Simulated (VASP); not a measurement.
# Au (I4/mmm) in VASP: further runs

Runs on Au. Level: PBEsol. Tasks: single point.

Program: VASP 6.6.1. These are calculated values, not measurements. Logs are shortened: lines on timing, memory, paths and dates and some standing lists are left out, and cuts for length are marked.

## 1. The structure

Symmetry: I4/mmm, No. 139, tetragonal system. Conventional cell: a = 2.909 Å, b = 2.909 Å, c = 3.961 Å, α = 90.00°, β = 90.00°, γ = 90.00°. Au (site symmetry 4/mmm) is surrounded by 12 Au at 2.86 to 2.91 Å.

This isn't the form of Au at room conditions, which is fcc.

## 2. Single point, PBEsol

INCAR reads:

```
SYSTEM = Au
PREC = Accurate ; ENCUT = 520
EDIFF = 1E-6 ; ISMEAR = -1
SIGMA = 0.05 ; LREAL = .False.
LASPH = .True. ; NELM = 60
ALGO = Normal ; ISIF = 2
LWAVE = .False. ; LCHARG = .True.
GGA = PS ; LELF = .True.
LVHAR = .True. ; NBANDS = 18
```

KPOINTS reads:

```
regular mesh
0
Gamma
  15 15 11
  0 0 0
```

POSCAR reads:

```
Au
1.0
    2.9091099050      0.0000000000      0.0000000000
    0.0000000000      2.9091099050      0.0000000000
    0.0000000000      0.0000000000      3.9609726900
Au
2
Direct
    0.0000000000      0.0000000000      0.0000000000
    0.5000000000      0.5000000000      0.5000000000
```

Potentials or basis: VASP PAW PBE potentials, release 64 (Au).

Command:

```bash
$ cat potpaw_PBE.64/Au/POTCAR > POTCAR
$ mpirun -np 1 vasp_std > vasp.out
```

OUTCAR:

```text
SYSTEM = Au
   PREC = Accurate
   ENCUT = 520
   EDIFF = 1E-6
   ISMEAR = -1
   LREAL = .False.
   LASPH = .True.
   NELM = 60
   ISIF = 2
   GGA = PS

 ion  position               nearest neighbor table
   1  0.000  0.000  0.000-   2 2.86   2 2.86   2 2.86   2 2.86   2 2.86   2 2.86   2 2.86   2 2.86

   2  0.500  0.500  0.500-   1 2.86   1 2.86   1 2.86   1 2.86   1 2.86   1 2.86   1 2.86   1 2.86

  LATTYP: Found a simple tetragonal cell.
 ALAT       =     2.9091099050
 C/A-ratio  =     1.3615754713

  Lattice vectors:

 A1 = (   2.9091099050,   0.0000000000,   0.0000000000)
 A2 = (   0.0000000000,   2.9091099050,   0.0000000000)
 A3 = (   0.0000000000,   0.0000000000,   3.9609726900)

Analysis of symmetry for initial positions (statically):
=====================================================================
 Subroutine PRICEL returns following result:

  LATTYP: Found a body centered tetragonal cell.
 ALAT       =     2.9091099050
 C/A-ratio  =     1.3615754713

  Lattice vectors:

 A1 = (  -1.4545549525,  -1.4545549525,  -1.9804863450)
 A2 = (   1.4545549525,   1.4545549525,  -1.9804863450)
 A3 = (   1.4545549525,  -1.4545549525,   1.9804863450)

   2 primitive cells build up your supercell.

 Routine SETGRP: Setting up the symmetry group for a
 simple tetragonal supercell.

 Subroutine GETGRP returns: Found 16 space group operations
 (whereof 16 operations were pure point group operations)
 out of a pool of 16 trial point group operations.

The static configuration has the point symmetry D_4h.

Analysis of symmetry for dynamics (positions and initial velocities):
=====================================================================
 Subroutine PRICEL returns following result:

  LATTYP: Found a body centered tetragonal cell.
 ALAT       =     2.9091099050
 C/A-ratio  =     1.3615754713

  Lattice vectors:

 A1 = (  -1.4545549525,  -1.4545549525,  -1.9804863450)
 A2 = (   1.4545549525,   1.4545549525,  -1.9804863450)
 A3 = (   1.4545549525,  -1.4545549525,   1.9804863450)

   2 primitive cells build up your supercell.

 Routine SETGRP: Setting up the symmetry group for a
 simple tetragonal supercell.

 Subroutine GETGRP returns: Found 16 space group operations
 (whereof 16 operations were pure point group operations)
 out of a pool of 16 trial point group operations.

The dynamic configuration has the point symmetry D_4h.

 Subroutine INISYM returns: Found 16 space group operations
 (whereof 16 operations are pure point group operations),
 and found     2 'primitive' translations

----------------------------------------------------------------------------------------

                                     Primitive cell

  volume of cell :      16.7607

  direct lattice vectors                    reciprocal lattice vectors
    -1.454554953 -1.454554953 -1.980486345    -0.000000000 -0.343747755 -0.252463240
     1.454554953  1.454554953 -1.980486345     0.343747755  0.000000000 -0.252463240
     1.454554953 -1.454554953  1.980486345     0.343747755 -0.343747755  0.000000000

  length of vectors
     2.855483564  2.855483564  2.855483564     0.426497605  0.426497605  0.486132738

  position of ions in fractional coordinates (direct lattice)
     0.000000000  0.000000000  0.000000000

  ion indices of the primitive-cell ions
   primitive index   ion index
                 1           1

----------------------------------------------------------------------------------------

 KPOINTS: regular mesh

Automatic generation of k-mesh.
 Grid dimensions read from file:
 generate k-points for:   15   15   11

 Generating k-lattice:

  Cartesian coordinates                     Fractional coordinates (reciprocal lattice)
     0.022916517  0.000000000  0.000000000     0.066666667  0.000000000  0.000000000
     0.000000000  0.022916517  0.000000000     0.000000000  0.066666667  0.000000000
     0.000000000  0.000000000  0.022951204     0.000000000  0.000000000  0.090909091

  Length of vectors
     0.022916517  0.022916517  0.022951204

  Shift w.r.t. Gamma in fractional coordinates (k-lattice)
     0.000000000  0.000000000  0.000000000

 Subroutine IBZKPT returns following result:
 ===========================================

 Found    216 irreducible k-points:

 Following reciprocal coordinates:
            Coordinates               Weight
  0.000000  0.000000  0.000000      1.000000
  0.066667  0.000000  0.000000      4.000000
  0.133333  0.000000  0.000000      4.000000
  0.200000  0.000000  0.000000      4.000000
  0.266667  0.000000  0.000000      4.000000
  0.333333  0.000000  0.000000      4.000000
[... 16 lines left out ...]
  0.266667  0.200000  0.000000      8.000000
  0.333333  0.200000  0.000000      8.000000
 [... further k-points ...]
   k-points           NKPTS =    216   k-points in BZ     NKDIM =    216   number of bands    NBANDS=     18
   number of dos      NEDOS =    301   number of ions     NIONS =      2
   total plane-waves  NPLWV =  17280
   dimension x,y,z NGX =    24 NGY =   24 NGZ =   30
   dimension x,y,z NGXF=    48 NGYF=   48 NGZF=   60
   ions per type =               2
   NGX,Y,Z   is equivalent  to a cutoff of  13.72, 13.72, 12.59 a.u.
   NGXF,Y,Z  is equivalent  to a cutoff of  27.43, 27.43, 25.18 a.u.
 SYSTEM =  Au
   PREC   = accura    normal or accurate (medium, high low for compatibility)
   ISTART =      0    job   : 0-new  1-cont  2-samecut
   ICHARG =      2    charge: 1-file 2-atom 10-const
   ISPIN  =      1    spin polarized calculation?
   LNONCOLLINEAR =      F non collinear calculations
   LSORBIT =      F    spin-orbit coupling
   LASPH  =      T    aspherical Exc in radial PAW
   ENCUT  =  520.0 eV  38.22 Ry    6.18 a.u.   5.41  5.41  7.36*2*pi/ulx,y,z
   NELM   =     60;   NELMIN=  2; NELMDL= -5     # of ELM steps
   EDIFF  = 0.1E-05   stopping-criterion for ELM
   LREAL  =      F    real-space projection
   EDIFFG = 0.1E-04   stopping-criterion for IOM
   NSW    =      0    number of steps for IOM
   IBRION =     -1    ionic relax: 0-MD 1-quasi-New 2-CG
   NFREE  =      0    steps in history (QN), initial steepest desc. (CG)
   ISIF   =      2    stress and relaxation
   ISYM   =      2    0-nonsym 1-usesym 2-fastsym
   POTIM  = 0.5000    time-step for ionic-motion
   TEBEG  =    0.0;   TEEND  =   0.0 temperature during run
   PSTRESS=    0.0 pullay stress
   NELECT =      22.0000    total number of electrons
   NUPDOWN=      -1.0000    fix difference up-down
   EMIN   =  10.00;   EMAX   =-10.00  energy-range for DOS
   EFERMI =   0.00;   METHOD = LEGACY
   ISMEAR =    -1;   SIGMA  =   0.05  broadening in eV -4-tet -1-fermi 0-gaus
   EFERMI_NEDOS =   21; number of points for ismear=-14 and -15
   IALGO  =     38    algorithm
   IMIX   =      4    mixing-type and parameters
     AMIX     =   0.40;   BMIX     =  1.00
     AMIX_MAG =   1.60;   BMIX_MAG =  1.00
  volume/ion in A,a.u.               =      16.76       113.11
  Fermi-wavevector in a.u.,A,eV,Ry     =   1.422684  2.688482 27.538585  2.024029
  Thomas-Fermi vector in A             =   2.543361
   LORBIT       =      0    0 simple, 1 ext, 2 COOP (PROOUT), +10 PAW based schemes
   GGA     = PS    functional components
   LHFCALC =     F    Hartree Fock is set to
   AEXX    =    0.0000 exact exchange contribution
   IVDW    =     0    specifies the selected vdW correction
   LEPSILON=     F    determine dielectric tensor
   LRPA    =     F    only Hartree local field effects (RPA)
 non-spin polarized calculation
  energy-cutoff  :      520.00
  volume of cell :       33.52
 maximum number of plane-waves:       926
 NGX is ok and might be reduce to    24
   NGX = 11   NGY = 11   NGZ = 15

 number of electron      22.0000003 magnetization

 Free energy of the ion-electron system (eV)
  ---------------------------------------------------
  ext. energy  EPLUGINS =         0.00000000
  ---------------------------------------------------
  free energy    TOTEN  =        -7.84437798 eV

  energy without entropy =       -7.84031547  energy(sigma->0) =       -7.84234673

 E-fermi :   9.6047     XC(G=0): -12.9837

 val. band max:        9.6028934179   @ k =   0.4667   0.0000   0.1818
 cond. band min:       9.6234707467   @ k =   0.4667   0.0667   0.0909
 fundamental gap:      0.0205773288
 Fermi energy:         9.6047035632

 k-point     1 :       0.0000    0.0000    0.0000
  band No.  band energies     occupation
      1      -0.5404      2.00000
      2       2.3639      2.00000
      3       2.6626      2.00000
      4       4.6801      2.00000
      5       4.6801      2.00000
      6       5.0148      2.00000
[... 10 lines left out ...]
     17      26.5228      0.00000
     18      27.8967      0.00000

 k-point     2 :       0.0667    0.0000    0.0000
  band No.  band energies     occupation
      1      -0.4377      2.00000
      2       2.4290      2.00000
      3       2.7213      2.00000
      4       4.6460      2.00000
      5       4.7135      2.00000
      6       5.0565      2.00000
[... 10 lines left out ...]
     17      26.8816      0.00000
     18      27.3636      0.00000

 k-point     3 :       0.1333    0.0000    0.0000
  band No.  band energies     occupation
      1      -0.1356      2.00000
      2       2.5940      2.00000
      3       2.9125      2.00000
      4       4.5531      2.00000
      5       4.8126      2.00000
      6       5.1635      2.00000
[... 10 lines left out ...]
     17      26.2142      0.00000
     18      27.3485      0.00000

 k-point     4 :       0.2000    0.0000    0.0000
  band No.  band energies     occupation
      1       0.3469      2.00000
      2       2.8059      2.00000
      3       3.2414      2.00000
      4       4.4266      2.00000
      5       4.9741      2.00000
      6       5.2727      2.00000
[... 375 lines left out ...]
      4       3.8964      2.00000
      5       5.0712      2.00000
      6       5.4827      2.00000
[... 10 lines left out ...]
     17      25.9526      0.00000
     18      26.1267      0.00000

 k-point    23 :       0.2667    0.2000    0.0000
  band No.  band energies     occupation
      1       1.6793      2.00000
      2       3.4283      2.00000
      3       3.7035      2.00000
      4       4.0290      2.00000
      5       4.5852      2.00000
      6       5.3194      2.00000
[... 10 lines left out ...]
     17      24.9969      0.00000
     18      25.9338      0.00000

 k-point    24 :       0.3333    0.2000    0.0000
  band No.  band energies     occupation
      1       2.2226      2.00000
      2       3.5138      2.00000
      3       3.5612      2.00000
      4       4.1699      2.00000
      5       4.3040      2.00000
      6       5.1520      2.00000
[... 10 lines left out ...]
     17      23.6688      0.00000
     18      24.8465      0.00000

 [... further k-points ...]
[... 5 lines left out ...]
  --------------------------------------------------------------------------------------
  -------------------------------------------------------------------------------------
  Total        0.4235091      0.4235091      0.6752627      0.0000000     -0.0000000     -0.0000000
  in kB       20.2418983     20.2418983     32.2746280      0.0000000     -0.0000000     -0.0000000
  external PRESSURE =      24.2528082 kB  Pullay stress =       0.0000000 kB

 VOLUME and BASIS-vectors are now :
 -----------------------------------------------------------------------------
  energy-cutoff  :      520.00
  volume of cell :       33.52
      direct lattice vectors                 reciprocal lattice vectors
     2.909109905  0.000000000  0.000000000     0.343747755  0.000000000  0.000000000
     0.000000000  2.909109905  0.000000000     0.000000000  0.343747755  0.000000000
     0.000000000  0.000000000  3.960972690     0.000000000  0.000000000  0.252463240

 POSITION                                       TOTAL-FORCE (eV/Angst)
 -----------------------------------------------------------------------------------
      0.00000      0.00000      0.00000        -0.000000      0.000000      0.000000
      1.45455      1.45455      1.98049         0.000000     -0.000000     -0.000000
 -----------------------------------------------------------------------------------
    total drift:                                0.000000      0.000000     -0.000000

  FREE ENERGIE OF THE ION-ELECTRON SYSTEM (eV)
  ---------------------------------------------------
  free  energy   TOTEN  =        -7.8443779826 eV

  energy  without entropy=       -7.8403154675  energy(sigma->0) =       -7.84234673
```

Wall time 31 s (1 thread of Intel Xeon 6975P-C (Granite Rapids), shared host); peak memory 0.22 GiB.

Results:

```yaml
Free_energy: -7.8444 eV
Pressure: 2.4 GPa
Band_gap_on_the_k_mesh: none (metal or under the smearing width)
```

Caveat: the PAW data sets were made with another functional, which shifts forces and pressure a little. Spin-orbit coupling is left out, which matters for the levels of Au.

## 3. Single point, PBEsol

This run uses another cell than the first one, of 16.98 Å³/atom, 1.013 times its volume.

INCAR reads:

```
SYSTEM = Au
ALGO = Normal
EDIFF = 1E-7
ENCUT = 520
GGA = PS
ISIF = 2
ISMEAR = -1
LASPH = .True.
LCHARG = .False.
LREAL = .False.
LWAVE = .False.
NBANDS = 18
NELM = 60
PREC = Accurate
SIGMA = 0.05
```

KPOINTS reads:

```
k-points
0
Gamma
  15 15 11
  0 0 0
```

POSCAR reads:

```
Au
1.0
    2.8982371390      0.0000000000      0.0000000000
    0.0000000000      2.8982371390      0.0000000000
    0.0000000000      0.0000000000      4.0426422300
Au
2
Direct
    0.0000000000      0.0000000000      0.0000000000
    0.5000000000      0.5000000000      0.5000000000
```

Potentials or basis: VASP PAW PBE potentials, release 64 (Au).

Command:

```bash
$ cat potpaw_PBE.64/Au/POTCAR > POTCAR
$ mpirun -np 1 vasp_std > vasp.out
```

Wall time 38 s (1 thread of Intel Xeon 6975P-C (Granite Rapids), shared host); peak memory 0.22 GiB.

Results (log left out):

- Free energy: -7.8511 eV
- Pressure: 0.0 GPa
- Band gap on the k mesh: none (metal or under the smearing width)

Stress tensor (GPa, compression positive):
```
-0.28  0.00  0.00
 0.00 -0.28  0.00
 0.00  0.00  0.45
```

Levels at points of the mesh, in eV from the Fermi level:
| k point | band 8 | band 9 | band 10 | band 11 | band 12 | band 13 | band 14 | band 15 |
| --- | --- | --- | --- | --- | --- | --- | --- | --- |
| (0.00, 0.00, 0.00) | -3.18 | -2.08 | -1.70 | -1.70 | 1.03 | 5.91 | 9.72 | 9.72 |

Caveat: the PAW data sets were made with another functional, which shifts forces and pressure a little. Spin-orbit coupling is left out, which matters for the levels of Au.

[end of part 1 of 2]
